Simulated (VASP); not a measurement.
Computed with PBE GGA, VASP's PBE PAW potentials (set 64) (plane waves; VASP 6.6.1).

Input for VASP

POSCAR:
```
AgCl
1
    0.0000000000     2.8108890000     2.7582770000
    2.8070260000     0.0000000000     2.7582770000
    2.8070260000     2.8108890000     0.0000000000
Ag Cl
1 1
Direct
  0.0000000000   0.0000000000   0.0000000000
  0.4921770000   0.5078230000   0.5078230000
```

**KPOINTS**
```
kpoints
0
gamma
 7 7 7
```

**INCAR**
```
SYSTEM = AgCl
PREC = Accurate
ENCUT = 400
EDIFF = 1E-6
NELM = 100
ALGO = Normal
LREAL = .FALSE.
LASPH = .TRUE.
ISMEAR = 0
SIGMA = 0.05
GGA = PE
LMAXMIX = 4
LWAVE = .FALSE.
LCHARG = .FALSE.
ISIF = 2
```

POTCAR, in this order: Ag Cl (PBE.64 set). Program: vasp_std.

The resulting files:

**OUTCAR**
```
 ion  position               nearest neighbor table
   1  0.000  0.000  0.000-   2 2.76   2 2.76   2 2.76   2 2.81   2 2.81   2 2.85
   2  0.492  0.508  0.508-   1 2.76   1 2.76   1 2.76   1 2.81   1 2.81   1 2.85
  LATTYP: Found a face centered orthorhombic cell.
 ALAT       =     5.5165540000
 B/A-ratio  =     1.0176737144
 C/A-ratio  =     1.0190742264
 Subroutine PRICEL returns:
 Original cell was already a primitive cell.
 Subroutine GETGRP returns: Found  4 space group operations
The static configuration has the point symmetry C_2v.
The dynamic configuration has the point symmetry C_2v.
 Subroutine INISYM returns: Found  4 space group operations
 Subroutine IBZKPT returns following result:
 Found     64 irreducible k-points:

 Following reciprocal coordinates:
            Coordinates               Weight
  0.000000  0.000000  0.000000      1.000000
  0.142857  0.000000  0.000000      8.000000
  0.285714  0.000000  0.000000      8.000000
  0.428571  0.000000  0.000000      8.000000
  0.142857  0.142857  0.000000      2.000000
  0.285714  0.142857  0.000000      8.000000
  0.428571  0.142857 -0.000000      8.000000
...
```

File OSZICAR:
```
       N       E                     dE             d eps       ncg     rms          rms(c)
DAV:   1     0.817017275396E+02    0.81702E+02   -0.76586E+03  1832   0.997E+02
DAV:   2    -0.233861118380E+01   -0.84040E+02   -0.78903E+02  2049   0.223E+02
DAV:   3    -0.555946881471E+01   -0.32209E+01   -0.32116E+01  1874   0.464E+01
DAV:   4    -0.558576934275E+01   -0.26301E-01   -0.26297E-01  1924   0.473E+00
DAV:   5    -0.558615657327E+01   -0.38723E-03   -0.38723E-03  1909   0.566E-01    0.606E+00
DAV:   6    -0.540277064489E+01    0.18339E+00   -0.33435E-01  1757   0.789E+00    0.397E+00
DAV:   7    -0.539911196871E+01    0.36587E-02   -0.10628E-01  1729   0.260E+00    0.197E+00
DAV:   8    -0.539843530517E+01    0.67666E-03   -0.56792E-03  1749   0.930E-01    0.309E-01
DAV:   9    -0.539849707467E+01   -0.61769E-04   -0.71537E-04  1844   0.395E-01    0.470E-02
DAV:  10    -0.539856694310E+01   -0.69868E-04   -0.11489E-04  1749   0.106E-01    0.277E-02
DAV:  11    -0.539857311569E+01   -0.61726E-05   -0.59936E-06  1819   0.218E-02    0.440E-03
DAV:  12    -0.539857315435E+01   -0.38658E-07   -0.26021E-07  1122   0.676E-03
   1 F= -.53985732E+01 E0= -.53985732E+01  d E =-.113582E-15
```

OUTCAR:
```
------------------------ aborting loop because EDIFF is reached ----------------------------------------
  FORCE on cell =-STRESS in cart. coord.  units (eV):
  Direction    XX          YY          ZZ          XY          YZ          ZX
  --------------------------------------------------------------------------------------
  Total        0.0947504      0.0669866      0.1634322      0.0000000      0.0000000      0.0000000
  in kB        3.4876577      2.4657009      6.0157562      0.0000000      0.0000000      0.0000000
  external PRESSURE =       3.9897049 kB  Pullay stress =       0.0000000 kB
  volume of cell :       43.53
      direct lattice vectors                 reciprocal lattice vectors
     0.000000000  2.810889000  2.758277000    -0.178124463  0.177879667  0.181272584
     2.807026000  0.000000000  2.758277000     0.178124463 -0.177879667  0.181272584
     2.807026000  2.810889000  0.000000000     0.178124463  0.177879667 -0.181272584
  FREE ENERGIE OF THE ION-ELECTRON SYSTEM (eV)
  ---------------------------------------------------
  free  energy   TOTEN  =        -5.3985731544 eV

  energy  without entropy=       -5.3985731544  energy(sigma->0) =       -5.39857315
```
(Selected blocks of OUTCAR.)

The compound is AgCl in the rock salt structure. The cell was not relaxed at this level, atoms are displaced from their ideal sites.
